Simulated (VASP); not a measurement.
Computed with PBE GGA, VASP's PBE PAW potentials (set 64) (plane waves; VASP).

Input for VASP

**POSCAR**
```
Be
1
    1.1679000000    -2.0228620000     0.0000000000
    1.1679000000     2.0228620000     0.0000000000
    0.0000000000     0.0000000000     3.6516000000
Be
2
Direct
  0.3333330000   0.6666670000   0.2500000000
  0.6666670000   0.3333330000   0.7500000000
```

KPOINTS:
```
Automatic mesh
0
Gamma
13 13 8
0 0 0
```

**INCAR**
```
# general
SYSTEM=Be
PREC  =Accurate
ENCUT =400
LREAL =.FALSE.
LASPH =.TRUE.

# electronic loop
EDIFF =1E-6
NELM  =100
ALGO  =Normal

# smearing
ISMEAR=1
SIGMA =0.1

# functional
GGA   =PE

# ions
IBRION=2
NSW   =40
ISIF  =3
EDIFFG=-0.01

# output
LWAVE =.FALSE.
LCHARG=.FALSE.
```

POTCAR, in this order: Be (PBE.64 set). Program: vasp_std.

Output

### OSZICAR
```
       N       E                     dE             d eps       ncg     rms          rms(c)
DAV:   1    -0.432950733774E+01   -0.43295E+01   -0.15151E+03  1290   0.439E+02
DAV:   2    -0.752009177820E+01   -0.31906E+01   -0.31320E+01  2004   0.497E+01
DAV:   3    -0.753853339428E+01   -0.18442E-01   -0.18442E-01  1596   0.349E+00
DAV:   4    -0.753855330361E+01   -0.19909E-04   -0.19909E-04  1938   0.116E-01
DAV:   5    -0.753855331105E+01   -0.74350E-08   -0.79888E-08  1554   0.112E-03    0.112E+00
DAV:   6    -0.750305807822E+01    0.35495E-01   -0.40603E-03  1482   0.864E-01    0.687E-01
DAV:   7    -0.748779657913E+01    0.15261E-01   -0.48836E-03  1512   0.918E-01    0.228E-02
DAV:   8    -0.748777628612E+01    0.20293E-04   -0.12124E-05  1872   0.425E-02    0.787E-03
DAV:   9    -0.748777616736E+01    0.11876E-06   -0.21145E-06  1572   0.186E-02
   1 F= -.74877762E+01 E0= -.74876958E+01  d E =-.748778E+01
       N       E                     dE             d eps       ncg     rms          rms(c)
DAV:   1    -0.752944033018E+01   -0.41664E-01   -0.13389E-01  1350   0.464E+00    0.145E-01
DAV:   2    -0.752906912409E+01    0.37121E-03   -0.20522E-04  1974   0.173E-01    0.916E-02
DAV:   3    -0.752890125722E+01    0.16787E-03   -0.13369E-04  1308   0.211E-01    0.388E-03
DAV:   4    -0.752889610485E+01    0.51524E-05   -0.10100E-06  1590   0.165E-02    0.129E-03
DAV:   5    -0.752889516231E+01    0.94253E-06   -0.22171E-07   894   0.757E-03
   2 F= -.75288952E+01 E0= -.75288412E+01  d E =-.411190E-01
       N       E                     dE             d eps       ncg     rms          rms(c)
DAV:   1    -0.752990905430E+01   -0.10129E-02   -0.37690E-03  1356   0.781E-01    0.250E-02
DAV:   2    -0.752990095488E+01    0.80994E-05   -0.62321E-06  1968   0.303E-02    0.158E-02
DAV:   3    -0.752990138551E+01   -0.43063E-06   -0.43169E-06  1284   0.380E-02
   3 F= -.75299014E+01 E0= -.75298522E+01  d E =-.421252E-01
       N       E                     dE             d eps       ncg     rms          rms(c)
DAV:   1    -0.752989507186E+01    0.58830E-05   -0.69767E-05  1386   0.105E-01    0.339E-03
DAV:   2    -0.752989539319E+01   -0.32133E-06   -0.10844E-07  1626   0.383E-03
   4 F= -.75298954E+01 E0= -.75298469E+01  d E =-.421192E-01
       N       E                     dE             d eps       ncg     rms          rms(c)
DAV:   1    -0.753016500743E+01   -0.26994E-03   -0.25890E-03  1572   0.341E-01    0.168E-02
DAV:   2    -0.753016334308E+01    0.16643E-05   -0.11951E-05  1482   0.321E-02    0.102E-02
DAV:   3    -0.753016176695E+01    0.15761E-05   -0.10379E-06  1512   0.602E-03    0.191E-04
DAV:   4    -0.753016176810E+01   -0.11472E-08   -0.10468E-08   732   0.102E-03
   5 F= -.75301618E+01 E0= -.75301632E+01  d E =-.266375E-03
       N       E                     dE             d eps       ncg     rms          rms(c)
DAV:   1    -0.753017002584E+01   -0.82589E-05   -0.11982E-04  1566   0.732E-02    0.378E-03
DAV:   2    -0.753016993621E+01    0.89626E-07   -0.55451E-07  1452   0.693E-03
   6 F= -.75301699E+01 E0= -.75301815E+01  d E =-.274543E-03
```

File OUTCAR:
```
------------------------ aborting loop because EDIFF is reached ----------------------------------------
  FORCE on cell =-STRESS in cart. coord.  units (eV):
  Direction    XX          YY          ZZ          XY          YZ          ZX
  --------------------------------------------------------------------------------------
  Total        0.0136652      0.0136652      0.0166423     -0.0000000      0.0000000      0.0000000
  in kB        1.3833974      1.3833972      1.6847875     -0.0000000      0.0000000      0.0000000
  external PRESSURE =       1.4838607 kB  Pullay stress =       0.0000000 kB
  volume of cell :       15.83
      direct lattice vectors                 reciprocal lattice vectors
     1.133835356 -1.963860318  0.000000000     0.440981133 -0.254600592 -0.000000000
     1.133835356  1.963860318  0.000000000     0.440981133  0.254600592  0.000000000
     0.000000000 -0.000000000  3.553757232    -0.000000000  0.000000000  0.281392322
 POSITION                                       TOTAL-FORCE (eV/Angst)
 -----------------------------------------------------------------------------------
      1.13384      0.65462      0.88844         0.000000      0.000000      0.000000
      1.13384     -0.65462      2.66532        -0.000000     -0.000000      0.000000
 -----------------------------------------------------------------------------------
    total drift:                                0.000000     -0.000003      0.000005
  FREE ENERGIE OF THE ION-ELECTRON SYSTEM (eV)
  ---------------------------------------------------
  free  energy   TOTEN  =        -7.5301699362 eV

  energy  without entropy=       -7.5302047368  energy(sigma->0) =       -7.53018154

 reached required accuracy - stopping structural energy minimisation
```
(Selected blocks of OUTCAR.)

File CONTCAR:
```
Be
   1.00000000000000
     1.1338353562716983   -1.9638603183749559    0.0000000000000000
     1.1338353562716983    1.9638603183749559    0.0000000000000000
     0.0000000000000000   -0.0000000000000000    3.5537572315317418
  Be
     2
Direct
     0.3333330000000032    0.6666669999999968    0.2500000000000000
     0.6666669999999968    0.3333330000000032    0.7500000000000000
```

**OUTCAR**
```
 val. band max:        6.7947217803   @ k =   0.2308   0.1538   0.0000

 cond. band min:       6.9321128637   @ k =   0.3077   0.1538   0.0000


 Fermi energy:         6.8649143592

 k-point     1 :       0.0000    0.0000    0.0000
  band No.  band energies     occupation
      1      -4.3284      2.00000
      2       2.6254      2.00000
      3       8.2085     -0.00000
      4      22.9076      0.00000
      5      22.9076      0.00000
      6      25.7785      0.00000

 k-point     2 :       0.0769   -0.0000    0.0000
  band No.  band energies     occupation
      1      -4.1587      2.00000
      2       2.8476      2.00000
      3       8.2571     -0.00000
      4      21.5681      0.00000
      5      21.9501      0.00000
      6      25.7880      0.00000

 k-point     3 :       0.1538   -0.0000    0.0000
  band No.  band energies     occupation
      1      -3.6494      2.00000
      2       3.5123      2.00000
      3       8.3766     -0.00000
      4      18.7007      0.00000
      5      20.3249      0.00000
      6      25.5770      0.00000

 k-point     4 :       0.2308   -0.0000    0.0000
  band No.  band energies     occupation
      1      -2.8000      2.00000
      2       4.6147      2.00000
      3       8.4252     -0.00000
      4      15.7273      0.00000
      5      18.8210      0.00000
      6      23.7165      0.00000

 k-point     5 :       0.3077   -0.0000    0.0000
  band No.  band energies     occupation
      1      -1.6146      2.00000
      2       6.1425      2.00000
      3       7.9180     -0.00000
      4      13.6679      0.00000
      5      17.6286      0.00000
      6      20.3538      0.00000

 k-point     6 :       0.3846   -0.0000    0.0000
  band No.  band energies     occupation
      1      -0.1163      2.00000
      2       6.3379      2.00000
      3       8.0565     -0.00000
      4      13.2224      0.00000
      5      16.8124      0.00000
      6      16.9952      0.00000
...
```

Energy and stress use the plane-wave basis of the starting cell.

The solid is elemental Be in the hcp structure, a metal: the space between "val. band max" and "cond. band min" comes from the finite k-mesh and isn't a band gap. This run relaxes it. Symmetry was kept, so distortions that lower it aren't found.
